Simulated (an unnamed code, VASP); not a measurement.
**Two plane-wave programs on CdHgBr3**

```
CELL_PARAMETERS angstrom
5.54581 0.00000 0.00000
0.00000 5.54581 0.00000
0.00000 0.00000 5.54581
ATOMIC_POSITIONS crystal
Cd 0.50000 0.50000 0.50000
Hg 0.00000 0.00000 0.00000
Br 0.50000 0.00000 0.00000
Br 0.00000 0.00000 0.50000
Br 0.00000 0.50000 0.00000
```

Change from the starting cell: species swapped into the PrAlO3 type (Pm-3m, No. 221).

Alike in both runs: functional PBE; k mesh 8 × 8 × 8; occupations gaussian, width 0.1 eV; no spin polarisation.

The unnamed code relaxed the structure, and its values are those at the end. VASP's run is a single point on that final structure, the one shown.

```csv
,VASP,unnamed code
version,VASP 6.6.1,unnamed code
potentials or method,"VASP PAW PBE potentials, release 64 (Cd, Hg, Br)","scalar-relativistic, plane waves, PAW"
plane-wave cutoff (eV),520,420
valence electrons in the cell,45,61
```

|  | VASP | unnamed code | unnamed code less VASP |
| --- | --- | --- | --- |
| gap on the k mesh at the Fermi level (eV) | none | none | - |
| pressure (GPa) | 0.1 | 0.0 | -0.12 |

A gap of «none» marks a metal or a gap that the smearing closes. The functional is the same, so the differences come from potentials, cutoffs and numerics. The two sets of potentials don't hold the same shells in valence.

Caveats: an odd number of electrons without spin polarisation forces a metal; a magnetic or distorted state may lie lower. Spin-orbit coupling is left out, which matters for the levels of Hg.

Run times:

- unnamed code: 60 s of wall time on 1 thread of an Arm Neoverse V2, started by `dft run input.yaml --threads 1 --pin off --max-ram 2048MiB --backend cpu --events-out ev --progress --plain --runs-dir out`.

Each run was timed once on a host shared with other jobs, which can slow it. The unnamed code's time covers its whole relaxation, of 4 steps. The unnamed code was a development build. These times show the scale of the cost.
